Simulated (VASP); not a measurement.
Here is the system:

```yaml
crystal:
  lattice:
    - [4.21937, 0.00000, 0.00000]
    - [0.00000, 4.21937, 0.00000]
    - [0.00000, 0.00000, 4.21937]
  atoms:
    - { symbol: Sr, position: [0.50000, 0.50000, 0.50000] }
    - { symbol: Hf, position: [0.00000, 0.00000, 0.00000] }
    - { symbol: O, position: [0.00000, 0.50000, 0.00000] }
    - { symbol: O, position: [0.50000, 0.00000, 0.00000] }
    - { symbol: O, position: [0.00000, 0.00000, 0.50000] }
```

All values below come from PBEsol GGA, VASP's PBE PAW potentials (set 64) (plane waves; VASP). Settings: 600 eV cut-off, 6×6×6 Γ-centred mesh, Gaussian smearing of 0.050 eV, potentials Sr_sv Hf_pv O.

Q: Give the stress tensor in GPa (positive for a compressed cell).

A: 
```
-13.04    0.00    0.00
  0.00  -13.04    0.00
  0.00    0.00  -13.04
```
The pressure is its mean diagonal, -13.04 GPa.

The structure comes from a computed database's SrHfO3 entry (Pm-3m); how it stands against other phases isn't given here. This cell was strained or had an atom moved on purpose.
